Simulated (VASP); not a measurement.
Calculation: PBEsol GGA, VASP's PBE PAW potentials (set 64) (plane waves; VASP).

The input files of a VASP run:

**INCAR**
```
# general
SYSTEM = Mg
PREC   = Accurate
ENCUT  = 400
LREAL  = F
LASPH  = T
ICHARG = 11

# electronic loop
EDIFF  = 1E-7
NELM   = 100
ALGO   = Normal

# smearing
ISMEAR = 0
SIGMA  = 0.05

# functional
GGA    = PS

# output
LWAVE  = F
LCHARG = F
LORBIT = 11
```

File KPOINTS:
```
k-points along high-symmetry lines
10
Line-mode
Reciprocal
  0.000000   0.000000   0.000000 ! GAMMA
  0.500000   0.000000   0.000000 ! M

  0.500000   0.000000   0.000000 ! M
  0.333333   0.333333   0.000000 ! K

  0.333333   0.333333   0.000000 ! K
  0.000000   0.000000   0.000000 ! GAMMA

  0.000000   0.000000   0.000000 ! GAMMA
  0.000000   0.000000   0.500000 ! A

  0.000000   0.000000   0.500000 ! A
  0.500000   0.000000   0.500000 ! L

  0.500000   0.000000   0.500000 ! L
  0.333333   0.333333   0.500000 ! H

  0.333333   0.333333   0.500000 ! H
  0.000000   0.000000   0.500000 ! A

  0.500000   0.000000   0.500000 ! L
  0.500000   0.000000   0.000000 ! M

  0.333333   0.333333   0.500000 ! H
  0.333333   0.333333   0.000000 ! K
```

File POSCAR:
```
Mg
1
    3.1909144515     0.0000000000     0.0000000000
   -1.5954572258     2.7634126537     0.0000000000
    0.0000000000     0.0000000000     5.0913606082
Mg
2
Direct
  0.3333330000   0.6666670000   0.2500000000
  0.6666670000   0.3333330000   0.7500000000
```

POTCAR, in this order: Mg (PBE.64 set). Program: vasp_std. Read from the step before: CHGCAR.

What VASP printed:

File OUTCAR:
```
 ion  position               nearest neighbor table
   1  0.333  0.667  0.250-   2 3.14   2 3.14   2 3.14   2 3.14   2 3.14   2 3.14
   2  0.667  0.333  0.750-   1 3.14   1 3.14   1 3.14   1 3.14   1 3.14   1 3.14
  LATTYP: Found a hexagonal cell.
 ALAT       =     3.1909144515
 C/A-ratio  =     1.5955804161
 Subroutine PRICEL returns:
 Original cell was already a primitive cell.
 Subroutine GETGRP returns: Found 24 space group operations
The static configuration has the point symmetry D_3d.
 The point group associated with its full space group is D_6h.
The dynamic configuration has the point symmetry D_3d.
 Subroutine INISYM returns: Found 24 space group operations
   k-points           NKPTS =     90   k-points in BZ     NKDIM =     90   number of bands    NBANDS=      6
   number of dos      NEDOS =    301   number of ions     NIONS =      2
   total plane-waves  NPLWV =  20736
   dimension x,y,z NGX =    24 NGY =   24 NGZ =   36
   dimension x,y,z NGXF=    48 NGYF=   48 NGZF=   72
   ions per type =               2
   PREC   = accura    normal or accurate (medium, high low for compatibility)
   ISTART =      0    job   : 0-new  1-cont  2-samecut
   ICHARG =     11    charge: 1-file 2-atom 10-const
   ISPIN  =      1    spin polarized calculation?
   LNONCOLLINEAR =      F non collinear calculations
   LSORBIT =      F    spin-orbit coupling
   INIWAV =      1    electr: 0-lowe 1-rand  2-diag
   ENCUT  =  400.0 eV  29.40 Ry    5.42 a.u.   5.20  5.20  8.30*2*pi/ulx,y,z
   NELM   =    100;   NELMIN=  2; NELMDL= -5     # of ELM steps
   EDIFF  = 0.1E-06   stopping-criterion for ELM
   LREAL  =      F    real-space projection
   NLSPLINE    = F    spline interpolate recip. space projectors
   LMAXMIX     =    2 max onsite mixed and CHGCAR
   VOSKOWN=      0    Vosko Wilk Nusair interpolation
   EDIFFG = 0.1E-05   stopping-criterion for IOM
   NSW    =      0    number of steps for IOM
   NBLOCK =      1;   KBLOCK =      1    inner block; outer block
   IBRION =     -1    ionic relax: 0-MD 1-quasi-New 2-CG
   NFREE  =      0    steps in history (QN), initial steepest desc. (CG)
   ISIF   =      2    stress and relaxation
   ISYM   =      2    0-nonsym 1-usesym 2-fastsym
   TEIN   =    0.0    initial temperature
   TEBEG  =    0.0;   TEEND  =   0.0 temperature during run
   SMASS  =  -3.00    Nose mass-parameter (am)
   PSTRESS=    0.0 pullay stress
   NELECT =       4.0000    total number of electrons
   EFERMI =   0.00;   METHOD = LEGACY
   ISMEAR =     0;   SIGMA  =   0.05  broadening in eV -4-tet -1-fermi 0-gaus
   IALGO  =     38    algorithm
   LDIAG  =      T    sub-space diagonalisation (order eigenvalues)
   IMIX   =      4    mixing-type and parameters
     AMIX     =   0.40;   BMIX     =  1.00
     AMIX_MAG =   1.60;   BMIX_MAG =  1.00
     AMIN     =   0.10
   GGA     = PS    functional components
   VOSKOWN =     0    Vosko Wilk Nusair interpolation
   LHFCALC =     F    Hartree Fock is set to
   LHFONE  =     F    Hartree Fock one center treatment
   AEXX    =    0.0000 exact exchange contribution
   IVDW    =     0    specifies the selected vdW correction
   LEPSILON=     F    determine dielectric tensor
   LRPA    =     F    only Hartree local field effects (RPA)
  energy-cutoff  :      400.00
  volume of cell :       44.89
      direct lattice vectors                 reciprocal lattice vectors
     3.190914451  0.000000000  0.000000000     0.313389787  0.180935699  0.000000000
    -1.595457226  2.763412654  0.000000000     0.000000000  0.361871398  0.000000000
     0.000000000  0.000000000  5.091360608     0.000000000  0.000000000  0.196411152
 k-point     1 :   0.0000 0.0000 0.0000  plane waves:     809
 k-point     2 :   0.0556 0.0000 0.0000  plane waves:     815
 k-point     3 :   0.1111 0.0000 0.0000  plane waves:     825
 k-point     4 :   0.1667 0.0000 0.0000  plane waves:     807
 k-point     5 :   0.2222 0.0000 0.0000  plane waves:     813
 k-point     6 :   0.2778 0.0000 0.0000  plane waves:     819
 k-point     7 :   0.3333 0.0000 0.0000  plane waves:     827
 k-point     8 :   0.3889 0.0000 0.0000  plane waves:     821
...
```

File OSZICAR:
```
       N       E                     dE             d eps       ncg     rms          rms(c)
DAV:   1    -0.196964868035E+00   -0.19696E+00   -0.11065E+03  1080   0.374E+02
DAV:   2    -0.277103484480E+01   -0.25741E+01   -0.22717E+01  1518   0.250E+01
DAV:   3    -0.279140739806E+01   -0.20373E-01   -0.20063E-01  1512   0.288E+00
DAV:   4    -0.279145781951E+01   -0.50421E-04   -0.50421E-04  1488   0.125E-01
DAV:   5    -0.279145804719E+01   -0.22768E-06   -0.22763E-06  1512   0.695E-03
DAV:   6    -0.279145804995E+01   -0.27623E-08   -0.28268E-08  1488   0.615E-04
   1 F= -.27914580E+01 E0= -.27904228E+01  d E =-.207041E-02
```

OUTCAR:
```
 val. band max:        2.2825567695   @ k =   0.3333   0.3333   0.2222

 cond. band min:       2.3224762388   @ k =   0.4630   0.0741   0.5000



 k-point     1 :       0.0000    0.0000    0.0000
  band No.  band energies     occupation
      1      -4.3165      2.00000
      2       1.0814      2.00000
      3       1.6347      2.00000
      4      13.5799      0.00000
      5      13.5802      0.00000
      6      13.7026      0.00000

 k-point     2 :       0.0556    0.0000    0.0000
  band No.  band energies     occupation
      1      -4.2555      2.00000
      2       1.1369      2.00000
      3       1.6937      2.00000
      4      12.1699      0.00000
      5      12.7759      0.00000
      6      13.5850      0.00000

 k-point     3 :       0.1111    0.0000    0.0000
  band No.  band energies     occupation
      1      -4.0728      2.00000
      2       1.3032      2.00000
      3       1.8698      2.00000
      4      10.4620      0.00000
      5      12.0127      0.00000
      6      12.8350      0.00000

 k-point     4 :       0.1667    0.0000    0.0000
  band No.  band energies     occupation
      1      -3.7691      2.00000
      2       1.5806      2.00000
      3       2.1593      2.00000
      4       8.7918      0.00000
      5      11.3508      0.00000
      6      12.0125      0.00000

 k-point     5 :       0.2222    0.0000    0.0000
  band No.  band energies     occupation
      1      -3.3456      2.00000
      2       1.9693      2.00000
      3       2.5533      0.00000
      4       7.2097      0.00000
      5      10.7912      0.00000
      6      11.1712      0.00000

 k-point     6 :       0.2778    0.0000    0.0000
  band No.  band energies     occupation
      1      -2.8039      2.00000
      2       2.4694      0.00003
      3       3.0229      0.00000
      4       5.7545      0.00000
      5      10.2855      0.00000
      6      10.3348      0.00000

...
```

The density is held fixed in this step, so its total energy and stress have no physical meaning. Mg is a metal: the occupations, and the small split between the "val. band max" and "cond. band min", come from filling only the k-points on this path. They give neither a band gap nor a reliable Fermi level.

The structure comes from a measured Mg entry (P6_3/mmc) of the Crystallography Open Database, whose conditions weren't checked. It was relaxed first, which shortened c from 5.210 to 5.091 Å while a hardly changed. So large a drop in c may come from the k-mesh of the relaxation and shouldn't be taken as PBEsol's converged cell.
